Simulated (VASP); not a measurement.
Computed with LDA (Ceperley-Alder, Perdew-Zunger), VASP's LDA PAW potentials (set 64) (plane waves; VASP 6.6.1).

Gaps are without spin-orbit coupling. Not all cells are the ordinary phases: SnI4 is a cubic cell with one molecule, not its usual Pa-3 crystal, AlPO4 is not berlinite, and MgCdTe2 is an ordered model of the alloy.

### Question
Order these relaxed crystals by band gap, smallest first: MgCdTe2, R3m (160); TlCl, Pm-3m (221); SnI4, P-43m (215); AlPO4, I-4 (82).

### Answer
SnI4, P-43m (215) (0.14 eV), MgCdTe2, R3m (160) (1.31 eV), TlCl, Pm-3m (221) (1.55 eV), AlPO4, I-4 (82) (5.66 eV)
